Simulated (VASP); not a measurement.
Calculation: PBE GGA, VASP's PBE PAW potentials (set 64) (plane waves; VASP).

Gaps are without spin-orbit coupling.

The volume per atom is 11.17 Å³/atom and the band gap (over mesh and band path) is 3.31 eV. The smallest direct gap (over mesh and band path) is 3.74 eV and the Hill bulk modulus is 236 GPa. The Hill shear modulus comes out as 105 GPa.

Problem. Which relaxed crystal gives these values?
(A) ZrO2, Fm-3m (225)
(B) MgF2, P4_2/mnm (136)
(C) PtS2, P-3m1 (164)
(D) HfS2, P-3m1 (164)

Solution. A, ZrO2, Fm-3m (225). This is the high-temperature cubic phase, relaxed with its symmetry held; at low temperature it is unstable towards a tetragonal distortion, and the ground state is monoclinic.
